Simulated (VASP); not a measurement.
Computed with optB86b-vdW, VASP's PBE PAW potentials (set 64) (plane waves; VASP).

VASP ran on this input.

POSCAR:
```
Ag
1
    0.0000000000     2.0450000000     2.0450000000
    2.0450000000     0.0000000000     2.0450000000
    2.0450000000     2.0450000000     0.0000000000
Ag
1
Direct
  0.0000000000   0.0000000000   0.0000000000
```

### INCAR
```
AGGAC = 0.0
ALGO = Normal
EDIFF = 1E-6
EDIFFG = -0.01
ENCUT = 520
GGA = MK
IBRION = 2
ISIF = 3
ISMEAR = 1
LASPH = T
LCHARG = F
LMAXMIX = 4
LREAL = F
LUSE_VDW = T
LWAVE = F
NELM = 100
NSW = 60
PARAM1 = 0.1234
PARAM2 = 1.0
PREC = Accurate
SIGMA = 0.1
SYSTEM = Ag
```

**KPOINTS**
```
Automatic mesh
0
Gamma
14 14 14
0 0 0
```

POTCAR, in this order: Ag (PBE.64 set). Program: vasp_std.

Output

**OUTCAR**
```
 ion  position               nearest neighbor table
   1  0.000  0.000  0.000-
  LATTYP: Found a face centered cubic cell.
 ALAT       =     4.0900000000
 Subroutine PRICEL returns:
 Original cell was already a primitive cell.
 Subroutine GETGRP returns: Found 48 space group operations
The static configuration has the point symmetry O_h .
The dynamic configuration has the point symmetry O_h .
 Subroutine INISYM returns: Found 48 space group operations
 Subroutine IBZKPT returns following result:
 Found    104 irreducible k-points:

 Following reciprocal coordinates:
            Coordinates               Weight
  0.000000  0.000000  0.000000      1.000000
  0.071429  0.000000  0.000000      8.000000
  0.142857  0.000000  0.000000      8.000000
  0.214286  0.000000  0.000000      8.000000
  0.285714  0.000000  0.000000      8.000000
  0.357143  0.000000  0.000000      8.000000
  0.428571  0.000000  0.000000      8.000000
  0.500000  0.000000  0.000000      4.000000
  0.071429  0.071429  0.000000      6.000000
  0.142857  0.071429  0.000000     24.000000
  0.214286  0.071429  0.000000     24.000000
  0.285714  0.071429  0.000000     24.000000
  0.357143  0.071429  0.000000     24.000000
  0.428571  0.071429  0.000000     24.000000
  0.500000  0.071429  0.000000     24.000000
 -0.428571  0.071429  0.000000     24.000000
 -0.357143  0.071429  0.000000     24.000000
 -0.285714  0.071429  0.000000     24.000000
 -0.214286  0.071429  0.000000     24.000000
 -0.142857  0.071429  0.000000     24.000000
 -0.071429  0.071429  0.000000     12.000000
  0.142857  0.142857  0.000000      6.000000
  0.214286  0.142857  0.000000     24.000000
  0.285714  0.142857  0.000000     24.000000
  0.357143  0.142857  0.000000     24.000000
  0.428571  0.142857  0.000000     24.000000
  0.500000  0.142857  0.000000     24.000000
 -0.428571  0.142857  0.000000     24.000000
 -0.357143  0.142857  0.000000     24.000000
 -0.285714  0.142857  0.000000     24.000000
 -0.214286  0.142857  0.000000     24.000000
 -0.142857  0.142857  0.000000     12.000000
  0.214286  0.214286  0.000000      6.000000
  0.285714  0.214286  0.000000     24.000000
  0.357143  0.214286  0.000000     24.000000
  0.428571  0.214286  0.000000     24.000000
  0.500000  0.214286  0.000000     24.000000
 -0.428571  0.214286  0.000000     24.000000
 -0.357143  0.214286  0.000000     24.000000
 -0.285714  0.214286  0.000000     24.000000
   k-points           NKPTS =    104   k-points in BZ     NKDIM =    104   number of bands    NBANDS=      9
   number of dos      NEDOS =    301   number of ions     NIONS =      1
   total plane-waves  NPLWV =  13824
   dimension x,y,z NGX =    24 NGY =   24 NGZ =   24
   dimension x,y,z NGXF=    48 NGYF=   48 NGZF=   48
   ions per type =               1
   PREC   = accura    normal or accurate (medium, high low for compatibility)
   ISTART =      0    job   : 0-new  1-cont  2-samecut
   ICHARG =      2    charge: 1-file 2-atom 10-const
   ISPIN  =      1    spin polarized calculation?
   LNONCOLLINEAR =      F non collinear calculations
   LSORBIT =      F    spin-orbit coupling
   INIWAV =      1    electr: 0-lowe 1-rand  2-diag
   ENCUT  =  520.0 eV  38.22 Ry    6.18 a.u.   5.38  5.38  5.38*2*pi/ulx,y,z
   NELM   =    100;   NELMIN=  2; NELMDL= -5     # of ELM steps
   EDIFF  = 0.1E-05   stopping-criterion for ELM
   LREAL  =      F    real-space projection
   NLSPLINE    = F    spline interpolate recip. space projectors
   LMAXMIX     =    4 max onsite mixed and CHGCAR
   VOSKOWN=      0    Vosko Wilk Nusair interpolation
...
```

OSZICAR:
```
       N       E                     dE             d eps       ncg     rms          rms(c)
DAV:   1     0.473022769201E+02    0.47302E+02   -0.57162E+03  1920   0.110E+03
DAV:   2     0.313146212722E+00   -0.46989E+02   -0.44913E+02  1901   0.207E+02
DAV:   3    -0.707861495932E-01   -0.38393E+00   -0.38383E+00  2209   0.231E+01
DAV:   4    -0.715495759055E-01   -0.76343E-03   -0.76342E-03  2126   0.986E-01
DAV:   5    -0.715546773074E-01   -0.51014E-05   -0.51007E-05  2089   0.742E-02    0.524E+00
DAV:   6     0.201134542684E+00    0.27269E+00   -0.12946E+00  1903   0.123E+01    0.325E+00
DAV:   7     0.210273959739E+00    0.91394E-02   -0.12001E-02  2015   0.122E+00    0.183E+00
DAV:   8     0.213632752963E+00    0.33588E-02   -0.73305E-04  1954   0.294E-01    0.800E-02
DAV:   9     0.213623767482E+00   -0.89855E-05   -0.68072E-06  2177   0.247E-02    0.114E-02
DAV:  10     0.213616961077E+00   -0.68064E-05   -0.47384E-06  2027   0.272E-02    0.566E-03
DAV:  11     0.213617191777E+00    0.23070E-06   -0.54878E-08   986   0.247E-03
   1 F= 0.21361719E+00 E0= 0.21376968E+00  d E =0.213617E+00
```

**OUTCAR**
```
------------------------ aborting loop because EDIFF is reached ----------------------------------------
  FORCE on cell =-STRESS in cart. coord.  units (eV):
  Direction    XX          YY          ZZ          XY          YZ          ZX
  --------------------------------------------------------------------------------------
  Total       -0.0090306     -0.0090306     -0.0090306      0.0000000      0.0000000     -0.0000000
  in kB       -0.8458988     -0.8458988     -0.8458988      0.0000000      0.0000000     -0.0000000
  external PRESSURE =      -0.8458988 kB  Pullay stress =       0.0000000 kB
  volume of cell :       17.10
      direct lattice vectors                 reciprocal lattice vectors
     0.000000000  2.045000000  2.045000000    -0.244498778  0.244498778  0.244498778
     2.045000000  0.000000000  2.045000000     0.244498778 -0.244498778  0.244498778
     2.045000000  2.045000000  0.000000000     0.244498778  0.244498778 -0.244498778
 POSITION                                       TOTAL-FORCE (eV/Angst)
 -----------------------------------------------------------------------------------
      0.00000      0.00000      0.00000         0.000000      0.000000      0.000000
 -----------------------------------------------------------------------------------
    total drift:                               -0.000000      0.000000     -0.000000
  FREE ENERGIE OF THE ION-ELECTRON SYSTEM (eV)
  ---------------------------------------------------
  free  energy   TOTEN  =         0.2136171918 eV

  energy  without entropy=        0.2140746432  energy(sigma->0) =        0.21376968

 reached required accuracy - stopping structural energy minimisation
```
(Selected blocks of OUTCAR.)

The crystal is elemental silver in the fcc structure. The run was set to relax the cell, but the starting cell already met the stopping criterion, so it was left unchanged, with a small stress remaining.
